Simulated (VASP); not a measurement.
All values below come from PBEsol GGA, VASP's PBE PAW potentials (set 64) (plane waves; VASP 6.6.1).

Input for VASP

File POSCAR:
```
WSi2
4.5204080
 -0.3543392505   0.3543392505   0.8653828255
  0.3543392505  -0.3543392505   0.8653828255
  0.3543392505   0.3543392505  -0.8653828255
Si W
2 1
direct
  0.6655472604   0.6655472604   0.0000000000
  0.3344527396   0.3344527396   0.0000000000
  0.0000000000   0.0000000000   0.0000000000
```

KPOINTS:
```
k-points along high-symmetry lines
10
Line-mode
Reciprocal
  0.000000   0.000000   0.000000 ! GAMMA
  0.000000   0.000000   0.500000 ! X

  0.000000   0.000000   0.500000 ! X
  0.250000   0.250000   0.250000 ! P

  0.250000   0.250000   0.250000 ! P
  0.000000   0.500000  -0.000000 ! N

  0.000000   0.500000  -0.000000 ! N
  0.000000   0.000000   0.000000 ! GAMMA

  0.000000   0.000000   0.000000 ! GAMMA
  0.500000   0.500000  -0.500000 ! M

  0.500000   0.500000  -0.500000 ! M
  0.292017   0.707983  -0.292017 ! S

 -0.292017   0.292017   0.292017 ! S_0
  0.000000   0.000000   0.000000 ! GAMMA

  0.000000   0.000000   0.500000 ! X
 -0.084034   0.084034   0.500000 ! R

  0.500000   0.500000  -0.084034 ! G
  0.500000   0.500000  -0.500000 ! M
```

INCAR:
```
! general
SYSTEM =WSi2
PREC   =Accurate
ENCUT  =400
LREAL  =F
LASPH  =T
ICHARG =11

! electronic loop
EDIFF  =1E-7
NELM   =100
ALGO   =Normal
LMAXMIX=6

! smearing
ISMEAR =0
SIGMA  =0.05

! functional
GGA    =PS

! output
LWAVE  =F
LCHARG =F
LORBIT =11
```

POTCAR, in this order: Si W_sv (PBE.64 set). Program: vasp_std. Read from the step before: CHGCAR.

The run wrote:

**OUTCAR**
```
 ion  position               nearest neighbor table
   1  0.666  0.666  0.000-   2 2.59   3 2.61   3 2.61   3 2.61   3 2.61   3 2.62   2 2.62   2 2.62
                             2 2.62   2 2.62
   2  0.334  0.334  0.000-   1 2.59   3 2.61   3 2.61   3 2.61   3 2.61   3 2.62   1 2.62   1 2.62
                             1 2.62   1 2.62
   3  0.000  0.000  0.000-   1 2.61   1 2.61   1 2.61   2 2.61   1 2.61   2 2.61   2 2.61   2 2.61
                             1 2.62   2 2.62
  LATTYP: Found a body centered tetragonal cell.
 ALAT       =     3.2035159654
 C/A-ratio  =     2.4422437658
 Subroutine PRICEL returns:
 Original cell was already a primitive cell.
 Subroutine GETGRP returns: Found 16 space group operations
The static configuration has the point symmetry D_4h.
The dynamic configuration has the point symmetry D_4h.
 Subroutine INISYM returns: Found 16 space group operations
   k-points           NKPTS =     90   k-points in BZ     NKDIM =     90   number of bands    NBANDS=     15
   number of dos      NEDOS =    301   number of ions     NIONS =      3
   total plane-waves  NPLWV =  27000
   dimension x,y,z NGX =    30 NGY =   30 NGZ =   30
   dimension x,y,z NGXF=    60 NGYF=   60 NGZF=   60
   ions per type =               2   1
   PREC   = accura    normal or accurate (medium, high low for compatibility)
   ISTART =      0    job   : 0-new  1-cont  2-samecut
   ICHARG =     11    charge: 1-file 2-atom 10-const
   ISPIN  =      1    spin polarized calculation?
   LNONCOLLINEAR =      F non collinear calculations
   LSORBIT =      F    spin-orbit coupling
   INIWAV =      1    electr: 0-lowe 1-rand  2-diag
   ENCUT  =  400.0 eV  29.40 Ry    5.42 a.u.   7.37  7.37  7.37*2*pi/ulx,y,z
   NELM   =    100;   NELMIN=  2; NELMDL= -5     # of ELM steps
   EDIFF  = 0.1E-06   stopping-criterion for ELM
   LREAL  =      F    real-space projection
   NLSPLINE    = F    spline interpolate recip. space projectors
   LMAXMIX     =    6 max onsite mixed and CHGCAR
   VOSKOWN=      0    Vosko Wilk Nusair interpolation
   EDIFFG = 0.1E-05   stopping-criterion for IOM
   NSW    =      0    number of steps for IOM
   NBLOCK =      1;   KBLOCK =      1    inner block; outer block
   IBRION =     -1    ionic relax: 0-MD 1-quasi-New 2-CG
...
```

OSZICAR:
```
       N       E                     dE             d eps       ncg     rms          rms(c)
DAV:   1     0.109034030524E+03    0.10903E+03   -0.98218E+03  2700   0.125E+03
DAV:   2    -0.221553245916E+02   -0.13119E+03   -0.12899E+03  3141   0.318E+02
DAV:   3    -0.255185955476E+02   -0.33633E+01   -0.32953E+01  3589   0.465E+01
DAV:   4    -0.255430750247E+02   -0.24479E-01   -0.24346E-01  3141   0.458E+00
DAV:   5    -0.255433903115E+02   -0.31529E-03   -0.31527E-03  3596   0.506E-01
DAV:   6    -0.255433981304E+02   -0.78189E-05   -0.78186E-05  3225   0.768E-02
DAV:   7    -0.255433983778E+02   -0.24740E-06   -0.24813E-06  3624   0.125E-02
DAV:   8    -0.255433983866E+02   -0.88253E-08   -0.78796E-08  2680   0.231E-03
   1 F= -.25543398E+02 E0= -.25542912E+02  d E =-.972791E-03
```

### OUTCAR
```
 val. band max:       12.0512383773   @ k =   0.2500   0.2500   0.2500

 cond. band min:      12.0830083624   @ k =   0.0000   0.0000   0.0556



 k-point     1 :       0.0000    0.0000    0.0000
  band No.  band energies     occupation
      1     -61.8240      2.00000
      2     -26.0988      2.00000
      3     -26.0667      2.00000
      4     -26.0667      2.00000
      5      -2.1695      2.00000
      6       5.0553      2.00000
      7       8.2249      2.00000
      8       8.5761      2.00000
      9       9.1095      2.00000
     10       9.1095      2.00000
     11      12.5995      0.00000
     12      14.7764      0.00000
     13      14.8386      0.00000
     14      15.1019      0.00000
     15      15.1019      0.00000

 k-point     2 :       0.0000    0.0000    0.0556
  band No.  band energies     occupation
      1     -61.8235      2.00000
      2     -26.0975      2.00000
      3     -26.0734      2.00000
      4     -26.0726      2.00000
      5      -2.0682      2.00000
      6       5.1485      2.00000
      7       7.8641      2.00000
      8       8.6003      2.00000
      9       8.8414      2.00000
     10       9.4866      2.00000
     11      12.0830      0.81071
     12      14.6226      0.00000
     13      15.1570      0.00000
     14      15.1772      0.00000
     15      15.2024      0.00000

 k-point     3 :       0.0000    0.0000    0.1111
  band No.  band energies     occupation
      1     -61.8221      2.00000
      2     -26.0937      2.00000
      3     -26.0925      2.00000
      4     -26.0895      2.00000
      5      -1.7688      2.00000
      6       5.4125      2.00000
      7       7.3366      2.00000
      8       8.2045      2.00000
      9       8.6766      2.00000
     10       9.9975      2.00000
     11      10.9654      2.00000
     12      14.4148      0.00000
     13      15.3749      0.00000
     14      15.4169      0.00000
     15      15.8000      0.00000

...
```

The density is held fixed in this step, so its total energy and stress have no physical meaning. Unless said otherwise, spin-orbit coupling is left out, though it shifts the bands of the heavy elements here.

The band maximum and minimum printed above don't bound a gap: they are only the levels nearest the Fermi level among the sampled k-points. Band 11 is empty at Γ and filled further along the path, so it crosses the Fermi level, and the run gives a metal.

The compound is WSi2 in the MoSi2 type structure. It was relaxed first.
